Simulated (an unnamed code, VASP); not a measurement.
# Cross-check of Ta between VASP and the unnamed code, part 2 of 2

Aim: how closely do two programs agree when they are given the same cell, functional and k mesh? The structure shown is the end of the unnamed-code relaxation below.

VASP 6.6.1 and the unnamed code.

So far. Step 3 (VASP: single point, PBEsol, pair 1): The run ends at a pressure of 6.69 GPa, with forces up to 0.012 eV/Å.

## Step 5: unnamed code: relaxation, PBEsol

Level of this step: the unnamed code beside VASP: Kohn-Sham DFT, plane waves, PBEsol (unnamed code).

This run makes the geometry at which the two programs are then compared. The cell compared in this pair holds 142.34 Å³, against 140.71 Å³ for the pair before.

The structure compared here is the end of the unnamed-code relaxation.

input.yaml

```yaml
crystal:
  lattice:
    - [5.14815854, 0.0, 0.0]
    - [0.0, 5.14815854, 0.0]
    - [0.0, 0.0, 5.316261676]
  atoms:
    - { symbol: Ta, position: [0.0, 0.0, 0.0] }
    - { symbol: Ta, position: [0.5, 0.5, 0.5] }
    - { symbol: Ta, position: [0.0, 0.5, 0.25] }
    - { symbol: Ta, position: [0.0, 0.5, 0.75] }
    - { symbol: Ta, position: [0.25, 0.0, 0.5] }
    - { symbol: Ta, position: [0.75, 0.0, 0.5] }
    - { symbol: Ta, position: [0.5, 0.75, 0.0] }
    - { symbol: Ta, position: [0.5, 0.25, 0.0] }
kpoints:
  mp_grid: { grid: [8, 8, 8] }
scf:
  occupations: { method: fermi_dirac, width: 0.05 }
hamiltonian:
  xc: pbesol
  pseudopotentials: { kind: paw, paw: { folder: soft_1 }, xc_functional: pbe }
basis:
  ecutwfc: 600
output:
  forces: true
  stress: true
relax:
  f_tol: 0.005
  max_steps: 70
  cell: { stress_tol: 0.02, p_target: 0, fix: [a, b, alpha, beta, gamma] }
```

Command:

```console
$ dft run input.yaml --threads 4 --pin off --max-ram 10240MiB --backend cpu --events-out ev --progress --plain --runs-dir out
```

Numbers of over 12 decimals in the logs are rounded to 6 here.

What it wrote:

```text
[...]
Crystal: 8 atoms, lattice volume = 140.900 Å³
Basis set: ecut = 600 eV, 4729 PW (Γ), exchange–correlation on 90×90×90 points (8 copies of the dense FFT grid, shifted against one another)
Bands: 63, of which v1, the nominal top of the filled ones, is band 52 counted from 1 (51 counted from 0)
Symmetry: 16 space group operations
[...]
k-points: 75 of 512
[...]
- [0, 5.14815854, 0]
    - [0, 0, 5.370581]
  atoms:
    - { symbol: Ta, position: [0, 0, 0] }
    - { symbol: Ta, position: [0.500000, 0.500000, 0.500000] }
    - { symbol: Ta, position: [0, 0.500000, 0.250000] }
    - { symbol: Ta, position: [0, 0.500000, 0.75] }
    - { symbol: Ta, position: [0.248190, 0, 0.500000] }
    - { symbol: Ta, position: [0.751810, 0, 0.500000] }
    - { symbol: Ta, position: [0.500000, 0.748190, 0] }
    - { symbol: Ta, position: [0.500000, 0.251810, 0] }
[key lines of the parts left out:]
SCF converged after 9 iterations
Free energy (F): -78458.836905 eV
Fermi energy:    18.693011 eV
P = ⅓ Tr σ = 3.8056 GPa (38.056 kbar)
```

The job ended after 92 s (4 threads of Arm Neoverse V1, shared host; peak memory 1.2 GiB).

## Step 6: VASP: single point, PBEsol, pair 2

The same cell, functional, mesh and smearing now go to VASP, with its own data sets.

INCAR

```
SYSTEM = Ta
PREC = Accurate
ENCUT = 500
EDIFF = 1E-06
NELM = 120
ISMEAR = -1
SIGMA = 0.05
LREAL = .FALSE.
ALGO = Normal
GGA = PS
NBANDS = 54
LASPH = .TRUE.
LORBIT = 11
LWAVE = .FALSE.
LCHARG = .FALSE.
ISIF = 2
GGA_COMPAT = .FALSE.
KPAR = 2
```

POSCAR

```
Ta
1.0
    5.1481585400      0.0000000000      0.0000000000
    0.0000000000      5.1481585400      0.0000000000
    0.0000000000      0.0000000000      5.3705810201
Ta
8
Direct
    0.0000000000      0.0000000000      0.0000000000
    0.5000000000      0.5000000000      0.5000000000
    0.0000000000      0.5000000000      0.2500000000
    0.0000000000      0.5000000000      0.7500000000
    0.2481900194      0.0000000000      0.5000000000
    0.7518099806      0.0000000000      0.5000000000
    0.5000000000      0.7481900194      0.0000000000
    0.5000000000      0.2518099806      0.0000000000
```

KPOINTS

```
Automatic mesh
0
Gamma
8 8 8
0 0 0
```

PAW data sets: Ta_pv (PBE family, release 64).

Command:

```console
$ mpirun -np 2 vasp_std
```

What it wrote:

```text
[banner, memory and clock lines left out]
running    2 mpi-ranks, on    1 nodes
[...]
[... a notice as in an earlier step ...]

 LDA part: xc-table for (Slater+PW92), standard interpolation
 POSCAR, INCAR and KPOINTS ok, starting setup
[...]
entering main loop
       N       E                     dE             d eps       ncg     rms          rms(c)
DAV:   1     0.917965040531E+03    0.91797E+03   -0.47766E+04  8148   0.166E+03
DAV:   2    -0.556984825712E+02   -0.97366E+03   -0.95357E+03  8720   0.508E+02
DAV:   3    -0.102486121298E+03   -0.46788E+02   -0.44722E+02  9998   0.957E+01
DAV:   4    -0.104036102899E+03   -0.15500E+01   -0.15216E+01  9672   0.151E+01
[...]
DAV:  12    -0.999713746223E+02   -0.18535E-05   -0.59218E-05 10164   0.484E-02    0.191E-02
DAV:  13    -0.999713715959E+02    0.30264E-05   -0.52022E-06  7516   0.159E-02    0.612E-03
DAV:  14    -0.999713708087E+02    0.78715E-06   -0.73011E-07  5370   0.559E-03
   1 F= -.99971371E+02 E0= -.99938171E+02  d E =-.663988E-01
```

Hardware: 2 MPI ranks of Intel Xeon at 2.60GHz (Ice Lake), shared host.

Parts of OUTCAR (step 6):

```text
  Total        5.3177947      5.3177947      0.1324219      0.0000000      0.0000000      0.0000000
  in kB       59.8572902     59.8572902      1.4905457      0.0000000      0.0000000      0.0000000
  external PRESSURE =      40.4017087 kB  Pullay stress =       0.0000000 kB

 POSITION                                       TOTAL-FORCE (eV/Angst)
 -----------------------------------------------------------------------------------
      0.00000      0.00000      0.00000         0.000000      0.000000     -0.000000
      2.57408      2.57408      2.68529         0.000000      0.000000     -0.000000
      0.00000      2.57408      1.34265        -0.000000      0.000000      0.000000
      0.00000      2.57408      4.02794         0.000000      0.000000     -0.000000
      1.27772      0.00000      2.68529         0.007572      0.000000      0.000000
      3.87044      0.00000      2.68529        -0.007572      0.000000     -0.000000
      2.57408      3.85180      0.00000         0.000000      0.007572      0.000000
      2.57408      1.29636      0.00000        -0.000000     -0.007572     -0.000000
 -----------------------------------------------------------------------------------
    total drift:                               -0.000000      0.000000     -0.000000

  FREE ENERGIE OF THE ION-ELECTRON SYSTEM (eV)
  ---------------------------------------------------
  free  energy   TOTEN  =       -99.9713708087 eV

  energy  without entropy=      -99.9049720257  energy(sigma->0) =      -99.93817142

[... 1 part as in an earlier step ...]

[... 2 further parts left out ...]
[key lines of the parts left out:]
E-fermi :   5.5275
```

The run ends at a pressure of 4.04 GPa, with forces up to 0.0076 eV/Å.

## Step 7: Comparison

What differs besides the data sets and the points named for the pairs above, as far as they apply: the data sets hold 104 valence electrons in the unnamed code (on its PAW soft_1 files) and 88 in VASP. Total energies have different zeros and are not compared.

Both answers:

```
      quantity  unnamed  VASP  difference
pressure (GPa)    3.81  4.04       -0.23
```

The largest component of a force difference here is 8 meV/Å.

## Step 8: unnamed code: relaxation, PBEsol

This run makes the geometry at which the two programs are then compared. The cell compared in this pair holds 148.48 Å³, against 142.34 Å³ for the pair before.

The structure compared here is the end of the unnamed-code relaxation.

Edit input.yaml of step 5 so:

```diff
@@ -2,5 +2,5 @@
   lattice:
-    - [5.14815854, 0.0, 0.0]
-    - [0.0, 5.14815854, 0.0]
-    - [0.0, 0.0, 5.316261676]
+    - [5.41081969, 0.0, 0.0]
+    - [0.0, 5.41081969, 0.0]
+    - [0.0, 0.0, 5.158664986]
   atoms:
@@ -26,2 +26,6 @@
   stress: true
+  write_density: true
+  write_potential: true
+  elf: true
+  volumetric_format: npy
 relax:
```

Command:

```console
$ dft run input.yaml --threads 4 --pin off --max-ram 10240MiB --backend cpu --events-out ev --progress --plain --runs-dir out
```

What it wrote:

```text
[...]
Crystal: 8 atoms, lattice volume = 151.030 Å³
Basis set: ecut = 600 eV, 5017 PW (Γ), exchange–correlation on 90×90×90 points (8 copies of the dense FFT grid, shifted against one another)
Bands: 63, of which v1, the nominal top of the filled ones, is band 52 counted from 1 (51 counted from 0)
Symmetry: 16 space group operations
[...]
k-points: 75 of 512
[...]
cell:  # Å, volume = 148.4756 Å³
    - [5.41081969, 0, 0]
    - [0, 5.41081969, 0]
    - [0, 0, 5.071414]
  atoms:
    - { symbol: Ta, position: [0, 0, 0] }
    - { symbol: Ta, position: [0.5, 0.5, 0.5] }
    - { symbol: Ta, position: [0, 0.5, 0.25] }
    - { symbol: Ta, position: [0, 0.5, 0.750000] }
    - { symbol: Ta, position: [0.251893, 0.0, 0.5] }
    - { symbol: Ta, position: [0.748107, 0, 0.5] }
    - { symbol: Ta, position: [0.5, 0.751893, 0] }
    - { symbol: Ta, position: [0.5, 0.248107, 0] }
[key lines of the parts left out:]
SCF converged after 9 iterations
Free energy (F): -78458.744657 eV
Fermi energy:    17.805798 eV
P = ⅓ Tr σ = -4.7467 GPa (-47.467 kbar)
```

Elapsed: 1.8 min, on 4 threads of Arm Neoverse V1, shared host; peak memory 1.2 GiB.

## Step 9: VASP: single point, PBEsol, pair 3

The same cell, functional, mesh and smearing now go to VASP, with its own data sets.

INCAR is that of step 6.

POSCAR

```
Ta
1.0
    5.4108196900      0.0000000000      0.0000000000
    0.0000000000      5.4108196900      0.0000000000
    0.0000000000      0.0000000000      5.0714135379
Ta
8
Direct
    0.0000000000      0.0000000000      0.0000000000
    0.5000000000      0.5000000000      0.5000000000
    0.0000000000      0.5000000000      0.2500000000
    0.0000000000      0.5000000000      0.7500000000
    0.2518932182      0.0000000000      0.5000000000
    0.7481067818      0.0000000000      0.5000000000
    0.5000000000      0.7518932182      0.0000000000
    0.5000000000      0.2481067818      0.0000000000
```

KPOINTS is that of step 6.

Command:

```console
$ mpirun -np 2 vasp_std
```

What it wrote:

```text
[... set-up lines as in an earlier step ...]
 entering main loop
       N       E                     dE             d eps       ncg     rms          rms(c)
DAV:   1     0.909071208850E+03    0.90907E+03   -0.47705E+04  8188   0.165E+03
DAV:   2    -0.559573829276E+02   -0.96503E+03   -0.94506E+03  8652   0.502E+02
DAV:   3    -0.102612589188E+03   -0.46655E+02   -0.44538E+02 10108   0.942E+01
DAV:   4    -0.104179894051E+03   -0.15673E+01   -0.15376E+01  9634   0.149E+01
[...]
DAV:  12    -0.998860867786E+02   -0.14829E-05   -0.80547E-05 10132   0.534E-02    0.138E-02
DAV:  13    -0.998860845514E+02    0.22272E-05   -0.95785E-06  9168   0.206E-02    0.585E-03
DAV:  14    -0.998860835747E+02    0.97672E-06   -0.93199E-07  5352   0.605E-03
   1 F= -.99886084E+02 E0= -.99854379E+02  d E =-.634092E-01
```

Hardware: 2 MPI ranks of Intel Xeon at 2.60GHz (Ice Lake), shared host.

Parts of OUTCAR (step 9):

```text
  Total       -6.5123836     -6.5123836      0.2366405      0.0000000      0.0000000      0.0000000
  in kB      -70.2741186    -70.2741186      2.5535508      0.0000000      0.0000000      0.0000000
  external PRESSURE =     -45.9982288 kB  Pullay stress =       0.0000000 kB

 POSITION                                       TOTAL-FORCE (eV/Angst)
 -----------------------------------------------------------------------------------
      0.00000      0.00000      0.00000        -0.000000      0.000000      0.000000
      2.70541      2.70541      2.53571        -0.000000      0.000000      0.000000
      0.00000      2.70541      1.26785        -0.000000      0.000000      0.000000
      0.00000      2.70541      3.80356        -0.000000     -0.000000     -0.000000
      1.36295      0.00000      2.53571        -0.002448      0.000000     -0.000000
      4.04787      0.00000      2.53571         0.002448     -0.000000      0.000000
      2.70541      4.06836      0.00000        -0.000000     -0.002448      0.000000
      2.70541      1.34246      0.00000        -0.000000      0.002448      0.000000
 -----------------------------------------------------------------------------------
    total drift:                                0.000000      0.000000      0.000000

  FREE ENERGIE OF THE ION-ELECTRON SYSTEM (eV)
  ---------------------------------------------------
  free  energy   TOTEN  =       -99.8860835747 eV

  energy  without entropy=      -99.8226743712  energy(sigma->0) =      -99.85437897

[... 1 part as in an earlier step ...]

[... 2 further parts left out ...]
[key lines of the parts left out:]
E-fermi :   5.1812
```

The run ends at a pressure of -4.60 GPa, with forces up to 0.0024 eV/Å.

## Step 10: Comparison

What differs besides the data sets and the points named for the pairs above, as far as they apply: the data sets hold 104 valence electrons in the unnamed code (on its PAW soft_1 files) and 88 in VASP. Total energies have different zeros and are not compared.

Both answers:

```
      quantity  unnamed  VASP  difference
pressure (GPa)   -4.75  -4.60       -0.15
```

The largest component of a force difference here is 3 meV/Å.

## Step 11: Outcome

```json
{
  "difference in pressure (single point, PBEsol, pair 1)": "-0.28 GPa",
  "difference in pressure (single point, PBEsol, pair 2)": "-0.23 GPa",
  "difference in pressure (single point, PBEsol, pair 3)": "-0.15 GPa"
}
```

**Reading.** The difference in pressure is -0.28 GPa (single point, PBEsol, pair 1), within the 1 GPa picked in this series as the mark of a large difference. The data sets hold unlike numbers of valence electrons (104 in the unnamed code and 88 in VASP), so part of the differences may come from the potentials. Such differences can come from data sets, numerical settings and the points named under the comparisons, not from the functional's error against experiment.

[Lines on the potential files, build, host, timing and source positions are cut from VASP's logs without a mark.]

[Logs are printed without paths, hosts, clocks, repeated set-up lines and the standing remarks that a program may print on its own settings, such as how far it seeks lower states.]

[Hosts, paths, dates, database ids (printed as entryN), source tags and the programs' standing remarks are cut or masked in the printed files.]

[VASP runs that did not converge can be left out without a line of their own.]
